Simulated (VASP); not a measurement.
These are PBE GGA, VASP's PBE PAW potentials (set 64) (plane waves; VASP) values and carry that method's errors.

Input for VASP

KPOINTS:
```
Automatic mesh
0
Gamma
13 13 4
0 0 0
```

File POSCAR:
```
C
2.5091990
  0.5000001993  -0.8660253730   0.0000000000
  0.5000001993   0.8660253730   0.0000000000
  0.0000000000   0.0000000000   2.7276433635
C
4
direct
  0.0000000000   0.0000000000   0.2500000000
  0.0000000000   0.0000000000   0.7500000000
  0.3333330000   0.6666670000   0.2500000000
  0.6666670000   0.3333330000   0.7500000000
```

**INCAR**
```
SIGMA  =  0.05   ! width (eV)
ALGO  =  Normal   ! blocked Davidson
EDIFF  =  1E-6
NELECT  =  16.5
LREAL  =  .FALSE.   ! projection in real space or not
LCHARG  =  .FALSE.
LWAVE  =  .FALSE.
ENCUT  =  520
GGA  =  PE   ! PBE
ISMEAR  =  0
PREC  =  Accurate
SYSTEM  =  C
NELM  =  100   ! most electronic steps
ISIF  =  2   ! forces and stress, cell fixed
LASPH  =  .TRUE.   ! aspherical one-centre terms
```

POTCAR, in this order: C (PBE.64 set). Program: vasp_std.

The cell is charged: it holds half an electron more than neutral graphite, with a uniform compensating background. Its energy and pressure therefore depend on the zero chosen for the average potential, and can't be compared with those of neutral graphite.

Task: Estimate the energy per atom (σ→0), pressure, band gap (on the k-mesh).

Result: 
```
Item                                                        Result
------------------------  ----------------------------------------
energy per atom (σ→0)                               -8.520 eV/atom
band gap (on the k-mesh)  none (metal, semimetal or under 0.01 eV)
pressure                                                  7.97 GPa
```

### OSZICAR
```
...
DAV:   6    -0.345905719357E+02    0.21935E+01   -0.27326E+00  1728   0.108E+01    0.489E+00
DAV:   7    -0.340717694560E+02    0.51880E+00   -0.17981E+00  1800   0.930E+00    0.152E+00
DAV:   8    -0.340822050301E+02   -0.10436E-01   -0.44299E-02  1772   0.150E+00    0.140E-01
DAV:   9    -0.340821856915E+02    0.19339E-04   -0.15058E-03  1880   0.294E-01    0.502E-02
DAV:  10    -0.340824396618E+02   -0.25397E-03   -0.27523E-04  1824   0.148E-01    0.126E-02
DAV:  11    -0.340824396560E+02    0.57973E-08   -0.11319E-05  1884   0.259E-02    0.288E-03
DAV:  12    -0.340824403365E+02   -0.68048E-06   -0.98671E-07  1584   0.802E-03
   1 F= -.34082440E+02 E0= -.34081905E+02  d E =-.107164E-02
```

The compound is C in the graphite structure. The cell was not relaxed at this level. The run is one of a series of settings (ISMEAR = 0, NELECT = 16.5, SIGMA = 0.05 against the base run), some of them coarse on purpose.
